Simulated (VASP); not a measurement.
# Li3Ag2Ge3 (P1) in VASP: single point with r2SCAN

Aim: the single point of Li3Ag2Ge3 with r2SCAN.

All numbers are computed with VASP 6.6.1; they aren't measurements. Logs are shortened: lines on timing, memory, paths and dates and some standing lists are left out, and cuts for length are marked.

### 1 The cell of the first run

The typed cell holds 16 atoms: a = 6.168 Å, b = 6.199 Å, c = 6.127 Å, α = 89.01°, β = 89.90°, γ = 86.79°.

### 2 Single point, r2SCAN

POSCAR reads:

```
Li3Ag2Ge3
1.0
    6.1654400400      0.1730416500      0.0044019900
    0.1730416500      6.1968138800      0.0527957100
    0.0044331500      0.0531726800      6.1271671800
Li Ag Ge
6 4 6
Direct
    0.7520240000      0.2461560000      0.2659160000
    0.2536800000      0.7520730000      0.7071400000
    0.9941400000      0.9997520000      0.5311900000
    0.4664780000      0.0044260000      0.0103080000
    0.5067090000      0.4565380000      0.4899670000
    0.9856100000      0.5051960000      0.0105540000
    0.0161740000      0.9984550000      0.0122720000
    0.4922390000      0.9891830000      0.5236050000
    0.4812660000      0.5070580000      0.0097300000
    0.9700400000      0.4945920000      0.4865740000
    0.2480680000      0.2480790000      0.2641700000
    0.2347230000      0.2222520000      0.7571940000
    0.7481430000      0.7643450000      0.7531260000
    0.7428560000      0.7543580000      0.2395390000
    0.2609560000      0.7499610000      0.2951850000
    0.7948980000      0.2248020000      0.7439560000
```

INCAR.step1 reads:

```
PREC = Accurate
ENCUT = 520
ISMEAR = -1
SIGMA = 0.1
LREAL = Auto
LASPH = True
NELM = 100
NBANDS = 87
GGA = PE
ALGO = Normal
EDIFF = 1E-4
LWAVE = True
LCHARG = False
```

INCAR.step2 reads:

```
PREC = Accurate
ENCUT = 520
EDIFF = 1E-6
ISMEAR = -1
SIGMA = 0.1
LREAL = Auto
LASPH = True
NELM = 100
ALGO = Normal
ISIF = 2
LWAVE = False
LCHARG = False
METAGGA = R2SCAN
LMIXTAU = True
NBANDS = 87
ISTART = 1
```

KPOINTS reads:

```
Automatic mesh
0
Gamma
  3 3 3
  0 0.5 0.5
```

Potentials or basis: VASP PAW PBE potentials, release 64 (Li_sv, Ag, Ge_d).

Command:

```
cat potpaw_PBE.64/Li_sv/POTCAR potpaw_PBE.64/Ag/POTCAR potpaw_PBE.64/Ge_d/POTCAR > POTCAR
cp INCAR.step1 INCAR
mpirun -np 1 vasp_std > vasp.out
cp INCAR.step2 INCAR
mpirun -np 1 vasp_std > vasp.out
```

OUTCAR:

```text
PREC = Accurate
   ENCUT = 520
   EDIFF = 1E-6
   ISMEAR = -1
   LREAL = Auto
   LASPH = True
   NELM = 100
   ISIF = 2
   METAGGA = R2SCAN
   ISTART = 1

 ion  position               nearest neighbor table
   1  0.752  0.246  0.266-   5 2.39  10 2.51   7 2.69   9 2.74   8 2.79
   2  0.254  0.752  0.707-   3 2.40   8 2.40  15 2.52   9 2.72   7 2.80  10 2.80
   3  0.994  1.000  0.531-  16 2.24   2 2.40  12 2.51  13 2.54  15 2.64   7 2.95   8 3.07  10 3.07
                             8 3.10
   4  0.466  0.004  0.010-  12 2.45  11 2.52  14 2.63  15 2.70  13 2.74   7 2.78   8 2.99   9 3.08

   5  0.507  0.457  0.490-   1 2.39  11 2.54  15 2.58  16 2.70  10 2.88   8 2.91   9 2.96
   6  0.986  0.505  0.011-  14 2.53  13 2.62  11 2.69  16 2.72  10 2.92   9 3.06   7 3.07
   7  0.016  0.998  0.012-  16 2.50  12 2.51  11 2.68   1 2.69  14 2.70  15 2.70  13 2.78   4 2.78
                             2 2.80   3 2.95   6 3.07
   8  0.492  0.989  0.524-   2 2.40  13 2.47  12 2.54  15 2.55  11 2.65  14 2.71   1 2.79  16 2.80
                             5 2.91   4 2.99   3 3.07   3 3.10
   9  0.481  0.507  0.010-  15 2.65  11 2.69  14 2.70   2 2.72   1 2.74  13 2.82  12 2.87   5 2.96
                            16 3.03   6 3.06   4 3.08
  10  0.970  0.495  0.487-   1 2.51  14 2.55  16 2.56  11 2.63  13 2.68  15 2.71   2 2.80  12 2.81
                             5 2.88   6 2.92   3 3.07
  11  0.248  0.248  0.264-   4 2.52   5 2.54  10 2.63   8 2.65   7 2.68   6 2.69   9 2.69
  12  0.235  0.222  0.757-   4 2.45   7 2.51   3 2.51   8 2.54  16 2.71  10 2.81   9 2.87
  13  0.748  0.764  0.753-   8 2.47   3 2.54   6 2.62  10 2.68   4 2.74   7 2.78   9 2.82  16 2.88

  14  0.743  0.754  0.240-   6 2.53  10 2.55   4 2.63   7 2.70   9 2.70   8 2.71
  15  0.261  0.750  0.295-   2 2.52   8 2.55   5 2.58   3 2.64   9 2.65   4 2.70   7 2.70  10 2.71

  16  0.795  0.225  0.744-   3 2.24   7 2.50  10 2.56   5 2.70  12 2.71   6 2.72   8 2.80  13 2.88
                             9 3.03

  LATTYP: Found a triclinic cell.
 ALAT       =     6.1994542553
 B/A-ratio  =     0.9949052297
 C/A-ratio  =     0.9883772423
 COS(alpha) =     0.0016803413
 COS(beta)  =     0.0172102167
 COS(gamma) =     0.0559508713

  Lattice vectors:

 A1 = (  -0.1730416500,  -6.1968138800,  -0.0527957100)
 A2 = (  -6.1654400400,  -0.1730416500,  -0.0044019900)
 A3 = (  -0.0044331500,  -0.0531726800,  -6.1271671800)

Analysis of symmetry for initial positions (statically):
=====================================================================
 Subroutine PRICEL returns:
 Original cell was already a primitive cell.

 Routine SETGRP: Setting up the symmetry group for a
 triclinic supercell.

 Subroutine GETGRP returns: Found  1 space group operations
 (whereof  1 operations were pure point group operations)
 out of a pool of  2 trial point group operations.

The static configuration has the point symmetry C_1 .

Analysis of symmetry for dynamics (positions and initial velocities):
=====================================================================
 Subroutine PRICEL returns:
 Original cell was already a primitive cell.

 Routine SETGRP: Setting up the symmetry group for a
 triclinic supercell.

 Subroutine GETGRP returns: Found  1 space group operations
 (whereof  1 operations were pure point group operations)
 out of a pool of  2 trial point group operations.

The dynamic configuration has the point symmetry C_1 .

 Subroutine INISYM returns: Found  1 space group operations
 (whereof  1 operations are pure point group operations),
 and found     1 'primitive' translations

----------------------------------------------------------------------------------------

                                     Primitive cell

  volume of cell :     233.8943

  direct lattice vectors                    reciprocal lattice vectors
     6.165440040  0.173041650  0.004401990     0.162321679 -0.004532053 -0.000078114
     0.173041650  6.196813880  0.052795710    -0.004532053  0.161511719 -0.001398349
     0.004433150  0.053172680  6.127167180    -0.000077567 -0.001388435  0.163219664

  length of vectors
     6.167869460  6.199454255  6.127399500     0.162384953  0.161581342  0.163225588

  position of ions in fractional coordinates (direct lattice)
     0.752024000  0.246156000  0.265916000
     0.253680000  0.752073000  0.707140000
     0.994140000  0.999752000  0.531190000
[... 43 lines left out ...]
  Cartesian coordinates                     Fractional coordinates (reciprocal lattice)
     0.054107226 -0.001510684 -0.000026038     0.333333333 -0.000000000  0.000000000
    -0.001510684  0.053837240 -0.000466116     0.000000000  0.333333333  0.000000000
    -0.000025856 -0.000462812  0.054406555     0.000000000  0.000000000  0.333333333

  Length of vectors
     0.054128318  0.053860447  0.054408529

  Shift w.r.t. Gamma in fractional coordinates (k-lattice)
     0.000000000  0.500000000  0.500000000

 Subroutine IBZKPT returns following result:
 ===========================================

 Found     14 irreducible k-points:

 Following reciprocal coordinates:
            Coordinates               Weight
  0.000000  0.166667  0.166667      2.000000
  0.333333  0.166667  0.166667      2.000000
 -0.333333  0.166667  0.166667      2.000000
  0.000000  0.500000  0.166667      2.000000
  0.333333  0.500000  0.166667      2.000000
 -0.333333  0.500000  0.166667      2.000000
 -0.000000 -0.166667  0.166667      2.000000
  0.333333 -0.166667  0.166667      2.000000
 -0.333333 -0.166667  0.166667      2.000000
  0.000000  0.166667  0.500000      2.000000
  0.333333  0.166667  0.500000      2.000000
 -0.333333  0.166667  0.500000      2.000000
  0.000000  0.500000  0.500000      1.000000
  0.333333  0.500000  0.500000      2.000000
   k-points           NKPTS =     14   k-points in BZ     NKDIM =     14   number of bands    NBANDS=     87
   number of dos      NEDOS =    301   number of ions     NIONS =     16
   total plane-waves  NPLWV = 110592
   dimension x,y,z NGX =    48 NGY =   48 NGZ =   48
   dimension x,y,z NGXF=    96 NGYF=   96 NGZF=   96
   ions per type =               6   4   6
   NGX,Y,Z   is equivalent  to a cutoff of  12.94, 12.87, 13.02 a.u.
   NGXF,Y,Z  is equivalent  to a cutoff of  25.88, 25.74, 26.05 a.u.
 SYSTEM =  unknown system
   PREC   = accura    normal or accurate (medium, high low for compatibility)
   ISTART =      1    job   : 0-new  1-cont  2-samecut
   ICHARG =      0    charge: 1-file 2-atom 10-const
   ISPIN  =      1    spin polarized calculation?
   LNONCOLLINEAR =      F non collinear calculations
   LSORBIT =      F    spin-orbit coupling
   LASPH  =      T    aspherical Exc in radial PAW
   ENCUT  =  520.0 eV  38.22 Ry    6.18 a.u.  11.47 11.53 11.39*2*pi/ulx,y,z
   NELM   =    100;   NELMIN=  2; NELMDL=  0     # of ELM steps
   EDIFF  = 0.1E-05   stopping-criterion for ELM
   LREAL  =      T    real-space projection
   EDIFFG = 0.1E-04   stopping-criterion for IOM
   NSW    =      0    number of steps for IOM
   IBRION =     -1    ionic relax: 0-MD 1-quasi-New 2-CG
   NFREE  =      0    steps in history (QN), initial steepest desc. (CG)
   ISIF   =      2    stress and relaxation
   ISYM   =      2    0-nonsym 1-usesym 2-fastsym
   POTIM  = 0.5000    time-step for ionic-motion
   TEBEG  =    0.0;   TEEND  =   0.0 temperature during run
   PSTRESS=    0.0 pullay stress
   NELECT =     146.0000    total number of electrons
   NUPDOWN=      -1.0000    fix difference up-down
   EMIN   =  10.00;   EMAX   =-10.00  energy-range for DOS
   EFERMI =   0.00;   METHOD = LEGACY
   ISMEAR =    -1;   SIGMA  =   0.10  broadening in eV -4-tet -1-fermi 0-gaus
   EFERMI_NEDOS =   21; number of points for ismear=-14 and -15
   IALGO  =     38    algorithm
   IMIX   =      4    mixing-type and parameters
     AMIX     =   0.40;   BMIX     =  1.00
     AMIX_MAG =   1.60;   BMIX_MAG =  1.00
  volume/ion in A,a.u.               =      14.62        98.65
  Fermi-wavevector in a.u.,A,eV,Ry     =   1.399112  2.643939 26.633615  1.957515
  Thomas-Fermi vector in A             =   2.522204
   LORBIT       =      0    0 simple, 1 ext, 2 COOP (PROOUT), +10 PAW based schemes
   METAGGA = R2SCAN    functional components
   LHFCALC =     F    Hartree Fock is set to
   AEXX    =    0.0000 exact exchange contribution
   IVDW    =     0    specifies the selected vdW correction
   LEPSILON=     F    determine dielectric tensor
   LRPA    =     F    only Hartree local field effects (RPA)
 non-spin polarized calculation
  energy-cutoff  :      520.00
  volume of cell :      233.89
 maximum number of plane-waves:      6310
 NGX is ok and might be reduce to    48
   NGX = 23   NGY = 23   NGZ = 23

 number of electron     146.0000012 magnetization

 Free energy of the ion-electron system (eV)
  ---------------------------------------------------
  ext. energy  EPLUGINS =         0.00000000
  ---------------------------------------------------
  free energy    TOTEN  =      -183.01920065 eV

  energy without entropy =     -182.86160627  energy(sigma->0) =     -182.94040346

 E-fermi :   7.2214     XC(G=0): -11.9737

 val. band max:        7.1608260813   @ k =   0.3333   0.5000   0.5000
 cond. band min:       7.2270192159   @ k =   0.3333   0.5000   0.5000
 fundamental gap:      0.0661931346
 Fermi energy:         7.2214415240

 k-point     1 :       0.0000    0.1667    0.1667
  band No.  band energies     occupation
      1     -41.4580      2.00000
      2     -41.3541      2.00000
      3     -41.3493      2.00000
      4     -41.3143      2.00000
      5     -41.3088      2.00000
      6     -41.2224      2.00000
[... 1221 lines left out ...]
     84      10.2591      0.00000
     85      10.3911      0.00000
 [bands above 85 left out]

------------------------ aborting loop because EDIFF is reached ----------------------------------------

  FORCE on cell =-STRESS in cart. coord.  units (eV):
  Direction    XX          YY          ZZ          XY          YZ          ZX
  --------------------------------------------------------------------------------------
  -------------------------------------------------------------------------------------
  Total       11.7369395     16.3537890     16.6023901     -3.0317214     -1.4010887     -0.8983202
  in kB       80.3981218    112.0235750    113.7264942    -20.7673139     -9.5974677     -6.1535000
  external PRESSURE =     102.0493970 kB  Pullay stress =       0.0000000 kB

 VOLUME and BASIS-vectors are now :
 -----------------------------------------------------------------------------
  energy-cutoff  :      520.00
  volume of cell :      233.89
      direct lattice vectors                 reciprocal lattice vectors
     6.165440040  0.173041650  0.004401990     0.162321679 -0.004532053 -0.000078114
     0.173041650  6.196813880  0.052795710    -0.004532053  0.161511719 -0.001398349
     0.004433150  0.053172680  6.127167180    -0.000077567 -0.001388435  0.163219664

 POSITION                                       TOTAL-FORCE (eV/Angst)
 -----------------------------------------------------------------------------------
      4.68033      1.66965      1.64562        -0.047259     -0.454880     -0.469934
      1.69732      4.74195      4.37359        -0.224378     -0.659828      0.918902
      6.30466      6.39555      3.31185         0.386809     -0.800881     -1.366722
      2.87685      0.10870      0.06545         0.541292     -0.222162     -0.008102
      3.20526      2.94282      3.02844         0.043821      0.211154      0.581346
      6.16419      3.30172      0.09568         0.300858     -0.007514     -0.191526
[... 8 lines left out ...]
      1.73999      4.70822      1.84939        -0.456142     -0.308360     -1.018743
      4.94309      1.57016      4.57371        -1.923861      1.112504      0.857754
 -----------------------------------------------------------------------------------
    total drift:                                0.028580     -0.020316      0.024505

  FREE ENERGIE OF THE ION-ELECTRON SYSTEM (eV)
  ---------------------------------------------------
  free  energy   TOTEN  =      -183.0192006505 eV

  energy  without entropy=     -182.8616062687  energy(sigma->0) =     -182.94040346
```

Run time: 13 min. Hardware: 1 thread of Intel Xeon 6975P-C (Granite Rapids), shared host; peak memory 0.45 GiB.

What came out:

```
Free energy            : -183.0192 eV
Largest force          : 2.382 eV/Å
Band gap on the k mesh : zero (bands 73 and 74 overlap by 0.01 eV)
```

Forces on the atoms (eV/Å):
```
Li  -0.047 -0.455 -0.470
Li  -0.224 -0.660  0.919
Li   0.387 -0.801 -1.367
Li   0.541 -0.222 -0.008
Li   0.044  0.211  0.581
Li   0.301 -0.008 -0.192
Ag  -0.017 -1.026  0.929
Ag   0.565  0.897 -0.621
Ag   0.223 -0.293 -0.507
Ag   0.592  0.237  0.357
Ge  -0.129  0.086 -0.065
Ge   0.339  1.792 -0.198
Ge   0.224 -0.833  0.787
Ge  -0.420  0.270  0.015
Ge  -0.456 -0.308 -1.019
Ge  -1.924  1.113  0.858
```

Levels at points of the mesh, in eV from the Fermi level:
```tsv
k point	band 71	band 72	band 73	band 74	band 75	band 76
(0.00, 0.50, 0.50)	-0.94	-0.65	-0.21	0.11	0.17	0.42
```

Caveat: the cutoff is under 1.25 times the usual one of these potentials, so pressure, stress and relaxed cells hold a basis-set (Pulay) error; the PAW data sets were made with another functional, which shifts forces and pressure a little.

The gap in the log of VASP goes by the Fermi energy; the results here count the filled bands.